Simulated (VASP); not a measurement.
Here is the system:

```xyz
2
Lattice="0.0000 2.7858 2.7858 2.7858 0.0000 2.7858 2.7858 2.7858 0.0000" Properties=species:S:1:pos:R:3 pbc="T T T"
Gd     0.0000     0.0000     0.0000
S      2.7858     2.7858     2.7858
```

Method: r2SCAN meta-GGA, VASP's PBE PAW potentials (set 64) (plane waves; VASP 6.6.1). Run with 480 eV cut-off, 10×10×10 Γ-centred mesh, first-order Methfessel-Paxton smearing of 0.10 eV, potentials Gd_3 S.

The 4f electrons are frozen in the core of the lanthanide potential, so the 4f levels and their magnetism are missing.

Each row applies one change to this cell, which was relaxed at other settings and keeps the small stress of the first row; at a fixed cut-off the stress holds a Pulay part, so it need not integrate to ΔE exactly. Stress is in GPa, positive when the cell is compressed.

```csv
change,ΔE (meV/atom),σxx,σyy,σzz,"largest shear component, with its sign (GPa)",largest force (eV/Å)
none,0.0,-0.01,-0.01,-0.01,0.00,0.000
isotropic strain of -2.0 %,26.7,6.99,6.99,6.99,0.00,0.000
atom 1 (Gd) moved by 0.075 Å along x,10.0,0.73,-0.03,-0.03,0.00,0.540
biaxial strain of +3.0 % in the xz plane,28.5,-6.67,-1.94,-6.67,0.00,0.000
biaxial strain of -4.0 % in the xy plane,68.9,14.42,14.42,2.35,0.00,0.000
atom 1 (Gd) moved by 0.150 Å along y,41.1,-0.12,3.09,-0.12,0.00,1.135
atom 2 (S) moved by -0.150 Å along y,41.1,-0.12,3.09,-0.12,0.00,1.135
biaxial strain of +2.0 % in the xz plane,12.9,-4.68,-1.44,-4.68,0.00,0.000
```

Failed runs are left out, and for metals the shear rows, which the mesh's noise covers.

The structure comes from a computed database's GdS entry (Fm-3m); how it stands against other phases isn't given here. The electron count is odd and the run is not spin-polarised, which forces a metal; real rock-salt GdS is a metal too.
